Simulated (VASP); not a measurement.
# BeSe: band edges against strain on one scale

BeSe, interface, 32 atoms in the cell. PBE, strained superlattice; PAW potentials Se, Be (PBE set).

Units of each material: 4; Strain of each half: 0.01.

## Input

INCAR.step1:
```
SYSTEM = BeSe
ALGO = Normal ; EDIFF = 1E-7
EDIFFG = -0.005 ; ENCUT = 380
IBRION = 2 ; ISIF = 3
ISMEAR = 0 ; KPAR = 4
LASPH = .TRUE. ; LCHARG = .FALSE.
LREAL = .FALSE. ; LWAVE = .FALSE.
NELM = 100 ; NSW = 30
PREC = Accurate ; SIGMA = 0.05
```

INCAR.step2:
```
SYSTEM = BeSe
ALGO = Normal ; EDIFF = 1E-6
ENCUT = 320 ; ISMEAR = 0
KPAR = 4 ; LASPH = .TRUE.
LCHARG = .FALSE. ; LREAL = .FALSE.
LVHAR = .TRUE. ; LWAVE = .FALSE.
NELM = 100 ; PREC = Accurate
SIGMA = 0.05
```

INCAR.step4, as INCAR.step2 but for:
```
+ NCORE = 1
```

KPOINTS.step1:
```
k-points
0
Gamma
  8 8 8
```

KPOINTS.step2:
```
k-points
0
Gamma
  5 6 6
```

KPOINTS.step4:
```
k-points
0
Gamma
  5 6 1
```

POSCAR.step1:
```
BeSe
1.0
    0.0000000000      2.5350000000      2.5350000000
    2.5350000000      0.0000000000      2.5350000000
    2.5350000000      2.5350000000      0.0000000000
Se Be
1 1
Direct
    0.2500000000      0.2500000000      0.2500000000
    0.0000000000      0.0000000000      0.0000000000
```

POSCAR.step2:
```
BeSe
1.0
    5.1811450192      0.0000000000      0.0000000000
    0.0000000000      3.6636227774      0.0000000000
    0.0000000000      0.0000000000      3.6269865496
Se Be
2 2
Direct
    0.7500000000      0.5000000000      0.0000000000
    0.2500000000      0.0000000000      0.5000000000
    0.0000000000      0.0000000000      0.0000000000
    0.5000000000      0.5000000000      0.5000000000
```

POSCAR.step3:
```
BeSe
1.0
    5.1811450192      0.0000000000      0.0000000000
    0.0000000000      3.6636227774      0.0000000000
    0.0000000000      0.0000000000      3.7002590052
Se Be
2 2
Direct
    0.7500000000      0.5000000000      0.0000000000
    0.2500000000      0.0000000000      0.5000000000
    0.0000000000      0.0000000000      0.0000000000
    0.5000000000      0.5000000000      0.5000000000
```

POSCAR.step4:
```
BeSe
1.0
    5.1811450192      0.0000000000      0.0000000000
    0.0000000000      3.6636227774      0.0000000000
    0.0000000000      0.0000000000     29.3089822192
Se Be
16 16
Direct
    0.7500000000      0.5000000000      0.0000000000
    0.2500000000      0.0000000000      0.0618750000
    0.7500000000      0.5000000000      0.1237500000
    0.2500000000      0.0000000000      0.1856250000
    0.7500000000      0.5000000000      0.2475000000
    0.2500000000      0.0000000000      0.3093750000
    0.7500000000      0.5000000000      0.3712500000
    0.2500000000      0.0000000000      0.4331250000
    0.7500000000      0.5000000000      0.4950000000
    0.2500000000      0.0000000000      0.5581250000
    0.7500000000      0.5000000000      0.6212500000
    0.2500000000      0.0000000000      0.6843750000
    0.7500000000      0.5000000000      0.7475000000
    0.2500000000      0.0000000000      0.8106250000
    0.7500000000      0.5000000000      0.8737500000
    0.2500000000      0.0000000000      0.9368750000
    0.0000000000      0.0000000000      0.0000000000
    0.5000000000      0.5000000000      0.0618750000
    0.0000000000      0.0000000000      0.1237500000
    0.5000000000      0.5000000000      0.1856250000
    0.0000000000      0.0000000000      0.2475000000
    0.5000000000      0.5000000000      0.3093750000
    0.0000000000      0.0000000000      0.3712500000
    0.5000000000      0.5000000000      0.4331250000
    0.0000000000      0.0000000000      0.4950000000
    0.5000000000      0.5000000000      0.5581250000
    0.0000000000      0.0000000000      0.6212500000
    0.5000000000      0.5000000000      0.6843750000
    0.0000000000      0.0000000000      0.7475000000
    0.5000000000      0.5000000000      0.8106250000
    0.0000000000      0.0000000000      0.8737500000
    0.5000000000      0.5000000000      0.9368750000
```

Commands (each step's output is kept before the next begins):
```
cat potpaw_PBE.64/Se/POTCAR potpaw_PBE.64/Be/POTCAR > POTCAR
cp INCAR.step1 INCAR
cp KPOINTS.step1 KPOINTS
cp POSCAR.step1 POSCAR
mpirun -np 4 vasp_std > vasp.out
rm WAVECAR CHG
cp INCAR.step2 INCAR
cp KPOINTS.step2 KPOINTS
cp POSCAR.step2 POSCAR
mpirun -np 4 vasp_std > vasp.out
rm WAVECAR CHG
cp POSCAR.step3 POSCAR
mpirun -np 4 vasp_std > vasp.out
rm WAVECAR CHG
cp INCAR.step4 INCAR
cp KPOINTS.step4 KPOINTS
cp POSCAR.step4 POSCAR
mpirun -np 4 vasp_std > vasp.out
```

## Result

- Valence top per relative strain along the stack (eV): -0.13
- Conduction bottom per relative strain (eV): 1.94
- Valence top by core potentials (eV): -0.12

Limits: the edges are the highest filled and the lowest empty level on the mesh run, without spin-orbit coupling; the atoms keep their relative places in the strained layers; where strain splits an edge, another branch can lead in the pressed half than in the stretched one.

VASP 6.6.1 took 86 s on 4 cores (Intel Xeon 6975P-C (Granite Rapids)), a shared host.
